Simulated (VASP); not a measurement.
## In3Bi (ReO3 type): electric field gradients with PBEsol

The system is In3Bi (ReO3 type).

```
Bi In
1.0
     6.05252    0.00000    0.00000
     0.00000    6.05252    0.00000
     0.00000    0.00000    6.05252
Bi In
1 3
Direct
  0.00000 0.00000 0.00000
  0.50000 0.00000 0.00000
  0.00000 0.50000 0.00000
  0.00000 0.00000 0.50000
```

| Quantity | Value |
| --- | --- |
| Program | VASP 6.6.1 |
| Task | electric field gradients |
| Functional | PBEsol |
| Potentials or basis | VASP PAW PBE potentials, release 64 (Bi_d, In_d) |
| Cutoff | 520 eV |
| k mesh | 7 × 7 × 7 |
| Occupations | fermi-dirac, width 0.05 eV |
| Spin | no spin polarisation |
| Dipole correction | no |
| Further INCAR settings | ALGO = Normal; EDIFF = 1e-08; NBANDS = 35 |

The pressure is 0.0 GPa. The band gap on the k mesh is zero (bands 27 and 28 overlap by 1.10 eV) and the largest electric field gradient by atom is Bi +0.0; In -205.9 V/Å².

Levels at points of the mesh, in eV from the Fermi level:
```csv
k point,band 24,band 25,band 26,band 27,band 28,band 29,band 30,band 31
"(0.00, 0.00, 0.00)",-4.07,-3.28,-3.28,-3.28,1.96,1.96,1.96,2.11
```

Electric field gradients, principal values (V/Å²):
```tsv
atom	least	middle	greatest (by size)
1 Bi	0.000	0.000	0.000
2 In	102.965	102.965	-205.930
3 In	102.965	102.965	-205.930
4 In	102.965	102.965	-205.930
```

It took 2.3 min on 1 thread of Intel(R) Xeon(R) Platinum 8488C (Sapphire Rapids), on a shared host, peak memory 0.39 GiB.

Caveat: without QUAD_EFG the Cq values of the log hold for a quadrupole moment of 1 mb, not for the nuclei; the PAW data sets were made with another functional, which shifts forces and pressure a little; spin-orbit coupling is left out, which moves the levels of the heavy elements.
